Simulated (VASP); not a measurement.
Given:

```yaml
crystal:
  lattice:
    - [6.15131, 0.00000, 0.00472]
    - [0.00000, 3.70654, 0.00000]
    - [-0.04610, 0.00000, 6.67771]
  atoms:
    - { symbol: Al, position: [0.52941, 0.50000, 0.82655] }
    - { symbol: Al, position: [0.96456, 0.50000, 0.15129] }
    - { symbol: Zn, position: [0.51850, 0.00000, 0.34961] }
    - { symbol: Se, position: [0.36667, 0.50000, 0.16008] }
    - { symbol: Se, position: [0.34908, 0.00000, 0.67051] }
    - { symbol: S, position: [0.88901, 0.00000, 0.34028] }
    - { symbol: S, position: [0.88276, 0.50000, 0.83502] }
```

Calculation: LDA (Ceperley-Alder, Perdew-Zunger), VASP's LDA PAW potentials (set 64) (plane waves; VASP 6.6.1). Run with 400 eV cut-off, 4×7×4 Γ-centred mesh, tetrahedra with Blöchl corrections, potentials Al Zn Se S, 25 bands (few of them empty).

Question: Tabulate the total density of states (states/eV per cell) against energy (eV; zero at the valence-band maximum or, without a gap, the Fermi level).

Answer: 
(E (eV), DOS (states/eV)): (-9.90, 0.00); (-9.69, 0.00); (-9.49, 0.00); (-9.28, 0.00); (-9.17, 0.00); (-8.97, 0.00); (-8.76, 0.00); (-8.55, 0.00); (-8.34, 0.00); (-8.14, 0.00); (-7.93, 0.00); (-7.72, 0.00); (-7.62, 0.00); (-7.41, 0.00); (-7.20, 5.62); (-7.00, 23.0); (-6.79, 4.40); (-6.58, 0.00); (-6.37, 0.00); (-6.17, 1.55); (-6.06, 2.86); (-5.85, 4.12); (-5.65, 3.48); (-5.44, 4.72); (-5.23, 3.64); (-5.02, 2.60); (-4.82, 1.27); (-4.61, 1.60); (-4.51, 2.08); (-4.30, 3.33); (-4.09, 2.68); (-3.88, 3.11); (-3.68, 4.53); (-3.47, 5.49); (-3.26, 4.80); (-3.05, 3.76); (-2.95, 5.06); (-2.74, 5.63); (-2.54, 5.20); (-2.33, 6.98); (-2.12, 5.66); (-1.91, 7.01); (-1.71, 5.70); (-1.50, 4.33); (-1.39, 4.03); (-1.19, 3.76); (-0.98, 4.02); (-0.77, 4.28); (-0.56, 1.64); (-0.36, 1.63); (-0.15, 1.26); (0.06, 0.00); (0.16, 0.00); (0.37, 0.00); (0.58, 0.00); (0.78, 0.00); (0.99, 0.00); (1.20, 0.00); (1.41, 0.00); (1.61, 0.00); (1.72, 0.00); (1.93, 0.00); (2.13, 0.03); (2.34, 0.45); (2.55, 1.47); (2.76, 2.76); (2.96, 5.42); (3.17, 4.41); (3.27, 4.06); (3.48, 4.86); (3.69, 4.48); (3.90, 4.08); (4.10, 3.34); (4.31, 3.49); (4.52, 1.63); (4.73, 0.06); (4.83, 0.00); (5.04, 0.00); (5.25, 0.00); (5.45, 0.00)
The upper part of the conduction-band DOS is incomplete, since only 25 bands were computed: its fall to zero at the top of the energy range is where these bands end, not a gap in the crystal's states.
Within 2 eV below the valence-band maximum the largest weight inside VASP's projection spheres is S p, then Se p.

The structure comes from a computed database's Al2ZnS2Se2 entry (Pm); how it stands against other phases isn't given here. It was relaxed first, which changed the volume by -9 %.
